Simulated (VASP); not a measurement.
Given:

```
TiSi
1.0
    6.50980     0.00000     0.00000
    0.00000     3.62848     0.00000
    0.00000     0.00000     4.99350
Ti Si
4 4
Direct
  0.67555   0.25000   0.37177
  0.32445   0.75000   0.62823
  0.82445   0.75000   0.87177
  0.17555   0.25000   0.12823
  0.54400   0.25000   0.85522
  0.45600   0.75000   0.14478
  0.95600   0.75000   0.35522
  0.04400   0.25000   0.64478
```

Computed with r2SCAN meta-GGA, VASP's PBE PAW potentials (set 64) (plane waves; VASP 6.6.1). Run with 400 eV cut-off, 6×10×7 Γ-centred mesh, tetrahedra with Blöchl corrections, potentials Ti_sv Si.

Task: Tabulate the total density of states (states/eV per cell) against energy (eV; zero at the valence-band maximum or, without a gap, the Fermi level).

Result: 
```
E (eV) | DOS (states/eV)
    -9.98 | ### 1.07
    -9.79 | #### 1.22
    -9.50 | ### 0.87
    -9.31 | # 0.40
    -9.11 | # 0.20
    -8.82 | #### 1.19
    -8.63 | ### 1.15
    -8.44 | ### 0.95
    -8.15 | ### 0.93
    -7.95 | ### 1.11
    -7.66 | ###### 1.96
    -7.47 | ########## 3.25
    -7.28 | ######## 2.71
    -6.98 | ##### 1.74
    -6.79 | ##### 1.59
    -6.60 | ### 1.07
    -6.31 |  0.00
    -6.11 |  0.01
    -5.92 | # 0.25
    -5.63 | ####### 2.35
    -5.44 | ########## 3.23
    -5.24 | ########## 3.30
    -4.95 | ######### 3.00
    -4.76 | ######## 2.73
    -4.47 | ######## 2.78
    -4.28 | ######### 3.08
    -4.08 | ############# 4.40
    -3.79 | ############ 3.85
    -3.60 | ############## 4.79
    -3.40 | ############## 4.66
    -3.11 | ################# 5.49
    -2.92 | #################### 6.76
    -2.73 | ############# 4.44
    -2.44 | ############## 4.51
    -2.24 | ################# 5.52
    -2.05 | ########### 3.71
    -1.76 | ################ 5.38
    -1.56 | ################## 6.05
    -1.27 | ################ 5.17
    -1.08 | ############### 4.96
    -0.89 | ################ 5.18
    -0.60 | ############## 4.77
    -0.40 | ############## 4.74
    -0.21 | ######### 3.04
     0.08 | ##### 1.55
     0.27 | ########### 3.52
     0.47 | ############### 5.09
```
The table stops shortly above the Fermi level because the run held only 38 bands, too few for the empty states higher up.
Within 2 eV below the Fermi level the largest weight inside VASP's projection spheres is Ti d.

The structure comes from a computed database's TiSi entry (Pnma); how it stands against other phases isn't given here. It was relaxed first.
